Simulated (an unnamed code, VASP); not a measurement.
# ZrS2: VASP beside the unnamed code, part 2 of 2

One calculation is typed for both programs; each brings its own data sets. How far apart do they land? Of the first pair: The cell is taken from a series of runs on this material, whose earlier steps may have relaxed, scaled, displaced or heated it; both programs get it as it stands.

VASP 6.6.1 and the unnamed code.

So far: The starting structure; VASP: relaxation of cell and atoms, PBE with D3(BJ); the unnamed code: relaxation of cell and atoms, PBE with D3(BJ); Side by side; the unnamed code: relaxation, PBE with D3(BJ).

## Step 6: VASP: single point, PBE with D3(BJ), pair 2

Level of this step: PBE with D3(BJ); plane waves and PAW (Zr_sv, S) (VASP).

The same cell, functional, mesh and smearing now go to VASP, with its own data sets.

INCAR reads:

```
SYSTEM = ZrS2
PREC = Accurate
ENCUT = 500
EDIFF = 1E-06
NELM = 120
ISMEAR = -1
SIGMA = 0.02
LREAL = .FALSE.
ALGO = Normal
GGA = PE
IVDW = 12
NBANDS = 18
LASPH = .TRUE.
LORBIT = 11
LWAVE = .FALSE.
LCHARG = .FALSE.
ISIF = 2
GGA_COMPAT = .FALSE.
EFERMI = MIDGAP
KPAR = 2
```

POSCAR reads:

```
ZrS2
1.0
    3.6547702993      0.0000000000      0.0000000000
   -1.8273851497      3.1651239242      0.0000000000
    0.0000000000      0.0000000000      5.8693607493
Zr S
1 2
Direct
    0.0000000000      0.0000000000      0.0000000000
    0.6666666667      0.3333333333      0.7518987065
    0.3333333333      0.6666666667      0.2481012935
```

KPOINTS reads:

```
Automatic mesh
0
Gamma
9 9 5
0 0 0
```

Potentials, in the order of the species: Zr_sv and S (PBE family, release 64).

Started as:

```sh
mpirun -np 2 vasp_std
```

Numbers of over 12 decimals in the logs are rounded to 6 here.

Log:

```text
[... set-up lines as in an earlier step ...]
 entering main loop
       N       E                     dE             d eps       ncg     rms          rms(c)
DAV:   1     0.164800021941E+03    0.16480E+03   -0.11720E+04  1800   0.119E+03
DAV:   2    -0.140102760257E+02   -0.17881E+03   -0.17539E+03  2378   0.284E+02
DAV:   3    -0.232809339743E+02   -0.92707E+01   -0.92354E+01  2976   0.594E+01
DAV:   4    -0.234919416021E+02   -0.21101E+00   -0.21081E+00  2536   0.778E+00
[...]
DAV:  12    -0.214023371945E+02   -0.27279E-04   -0.75729E-05  2042   0.540E-02    0.355E-02
DAV:  13    -0.214023353565E+02    0.18380E-05   -0.37228E-06  2182   0.104E-02    0.162E-02
DAV:  14    -0.214023356372E+02   -0.28074E-06   -0.12031E-06  1876   0.639E-03
   1 F= -.22448529E+02 E0= -.22448529E+02  d E =-.796990E-11
```

OUTCAR, selected parts (step 6):

```text
 Edisp (eV)   -1.04619

  Total      -0.44720    -0.44720    -0.42034     0.00000    -0.00000     0.00000
  in kB     -10.55281   -10.55281    -9.91915     0.00000    -0.00000     0.00000
  external pressure =      -10.34 kB  Pullay stress =        0.00 kB

 POSITION                                       TOTAL-FORCE (eV/Angst)
 -----------------------------------------------------------------------------------
      0.00000      0.00000      0.00000        -0.000000      0.000000      0.000000
      1.82739      1.05504      4.41316         0.000000      0.000000     -0.006082
     -0.00000      2.11008      1.45620        -0.000000     -0.000000      0.006082
 -----------------------------------------------------------------------------------
    total drift:                                0.000000     -0.000000      0.000000

  FREE ENERGIE OF THE ION-ELECTRON SYSTEM (eV)
  ---------------------------------------------------
  free  energy   TOTEN  =       -22.4485286348 eV

  energy  without entropy=      -22.4485286348  energy(sigma->0) =      -22.44852863

[... 1 part as in an earlier step ...]

[... 2 further parts left out ...]
[key lines of the parts left out:]
E-fermi :   5.1597
```

The run ends at a pressure of -1.03 GPa, with forces up to 0.0061 eV/Å.

## Step 7: Differences

What differs besides the data sets and the points named for the pairs above, as far as they apply: the unnamed code's pressure holds a Pulay correction, VASP's none. Total energies have different zeros and are not compared.

The two programs side by side:

```tsv
quantity	unnamed code	VASP	difference
pressure (GPa)	-0.99	-1.03	+0.04
gap on the k mesh (eV)	0.878	0.881	-0.003
```

The largest component of a force difference here is 6 meV/Å. A gap on the mesh is an upper bound, since the band edges may lie between its points.

## Step 8: unnamed code: relaxation, PBE with D3(BJ)

This run makes the geometry at which the two programs are then compared. The cell compared in this pair holds 63.75 Å³, against 67.90 Å³ for the pair before.

The structure compared here is the end of the unnamed-code relaxation.

input.yaml reads:

```yaml
crystal:
  lattice:
    - [3.6353148182, 0.0, 0.0]
    - [-1.8176574091, 3.1482749833, 0.0]
    - [0.0, 0.0, 5.7196796896]
  atoms:
    - { symbol: Zr, position: [0.0, 0.0, 0.0] }
    - { symbol: S, position: [0.6666666667, 0.3333333333, 0.7446935542] }
    - { symbol: S, position: [0.3333333333, 0.6666666667, 0.2553064458] }
kpoints:
  mp_grid: { grid: [9, 9, 5] }
scf:
  occupations: { method: fermi_dirac, width: 0.02 }
hamiltonian:
  xc: pbe
  pseudopotentials: { kind: paw, paw: { folder: soft_1 } }
  dispersion: d3bj
basis:
  ecutwfc: 600
output:
  forces: true
  stress: true
relax:
  f_tol: 0.005
  max_steps: 70
  cell: { stress_tol: 0.02, p_target: 1 }
```

Started as:

```sh
dft run input.yaml --threads 4 --pin off --max-ram 10240MiB --backend cpu --events-out ev --progress --plain --runs-dir out
```

Log:

```text
[...]
Crystal: 3 atoms, lattice volume = 65.462 Å³
Basis set: ecut = 600 eV, 2201 PW (Γ), exchange–correlation on 60×60×96 points (8 copies of the dense FFT grid, shifted against one another)
Bands: 16, of which v1, the nominal top of the filled ones, is band 12 counted from 1 (11 counted from 0)
Symmetry: 12 space group operations
[...]
k-points: 50 of 405
[...]
0.000000       0.000000       1.013275
  P = ⅓ Tr σ = 1.0124 GPa (10.124 kbar)
--- Relaxed structure (5 steps of the walk, 4 accepted, 1 SCFs on fresh bases) ---
[...]
cell:  # Å, volume = 63.7509 Å³
    - [3.617718, 0.0, 0.0]
    - [-1.808859, 3.133035, 0]
    - [0.0, 0, 5.624532]
  atoms:
    - { symbol: Zr, position: [0, 0, 0.0] }
    - { symbol: S, position: [0.666667, 0.333333, 0.739786] }
    - { symbol: S, position: [0.333333, 0.666667, 0.260214] }
[key lines of the parts left out:]
SCF converged after 8 iterations
Free energy (F): -5993.688964 eV
Fermi energy:    8.519777 eV
```

Together with a second run for the bands (not shown), it took 9.2 s on 4 threads of Arm Neoverse V2, shared host.

## Step 9: VASP: single point, PBE with D3(BJ), pair 3

The same cell, functional, mesh and smearing now go to VASP, with its own data sets.

INCAR is that of step 6.

POSCAR reads:

```
ZrS2
1.0
    3.6177176556      0.0000000000      0.0000000000
   -1.8088588278      3.1330353935      0.0000000000
    0.0000000000      0.0000000000      5.6245321707
Zr S
1 2
Direct
    0.0000000000      0.0000000000      0.0000000000
    0.6666666667      0.3333333333      0.7397861979
    0.3333333333      0.6666666667      0.2602138021
```

KPOINTS is that of step 6.

Started as:

```sh
mpirun -np 2 vasp_std
```

Log:

```text
[... set-up lines as in an earlier step ...]
 entering main loop
       N       E                     dE             d eps       ncg     rms          rms(c)
DAV:   1     0.162565094263E+03    0.16257E+03   -0.11871E+04  1800   0.120E+03
DAV:   2    -0.138061780747E+02   -0.17637E+03   -0.17321E+03  2266   0.284E+02
DAV:   3    -0.230797569571E+02   -0.92736E+01   -0.92342E+01  2960   0.600E+01
DAV:   4    -0.233166799814E+02   -0.23692E+00   -0.23674E+00  2560   0.834E+00
[...]
DAV:  12    -0.213289312673E+02   -0.25181E-04   -0.77310E-05  2160   0.576E-02    0.351E-02
DAV:  13    -0.213289284388E+02    0.28285E-05   -0.68428E-06  2114   0.141E-02    0.129E-02
DAV:  14    -0.213289284278E+02    0.10986E-07   -0.57653E-07  1280   0.446E-03
   1 F= -.22451361E+02 E0= -.22451361E+02  d E =-.553771E-08
```

From OUTCAR (step 9):

```text
 Edisp (eV)   -1.12243

  Total       0.37777     0.37777     0.39914     0.00000     0.00000     0.00000
  in kB       9.49416     9.49416    10.03113     0.00000     0.00000     0.00000
  external pressure =        9.67 kB  Pullay stress =        0.00 kB

 POSITION                                       TOTAL-FORCE (eV/Angst)
 -----------------------------------------------------------------------------------
      0.00000      0.00000      0.00000        -0.000000      0.000000      0.000000
      1.80886      1.04435      4.16095         0.000000      0.000000     -0.007055
     -0.00000      2.08869      1.46358        -0.000000      0.000000      0.007055
 -----------------------------------------------------------------------------------
    total drift:                               -0.000000      0.000000     -0.000000

  FREE ENERGIE OF THE ION-ELECTRON SYSTEM (eV)
  ---------------------------------------------------
  free  energy   TOTEN  =       -22.4513614312 eV

  energy  without entropy=      -22.4513614257  energy(sigma->0) =      -22.45136143

[... 1 part as in an earlier step ...]

[... 2 further parts left out ...]
[key lines of the parts left out:]
E-fermi :   5.9365
```

The run ends at a pressure of 0.97 GPa, with forces up to 0.0071 eV/Å.

## Step 10: Comparison

The two programs side by side:

```tsv
quantity	unnamed code	VASP	difference
pressure (GPa)	1.01	0.97	+0.05
gap on the k mesh (eV)	0.560	0.566	-0.005
```

The largest component of a force difference here is 5 meV/Å. A gap on the mesh is an upper bound, since the band edges may lie between its points.

## Step 11: Results

```
difference in volume (relaxation of cell and atoms, PBE with D3(BJ))    : 0.090 %
difference in gap on the k mesh (single point, PBE with D3(BJ), pair 2) : -0.0031 eV
difference in gap on the k mesh (single point, PBE with D3(BJ), pair 3) : -0.0054 eV
```

In words: The difference in volume is 0.090 % (relaxation of cell and atoms, PBE with D3(BJ)), within the 1.2 % picked in this series as the mark of a large difference, as far as the stopping tolerances let one tell. 4 further pairs of this series are not shown here. How closely two codes agree says nothing of how well the functional describes the real material.

[Lines on the potential files, build, host, timing and source positions are cut from VASP's logs without a mark.]

[Logs are printed without paths, hosts, clocks, repeated set-up lines and the standing remarks that a program may print on its own settings, such as how far it seeks lower states.]

[Hosts, paths, dates, database ids (printed as entryN), source tags and the programs' standing remarks are cut or masked in the printed files.]

[VASP runs that did not converge can be left out without a line of their own.]
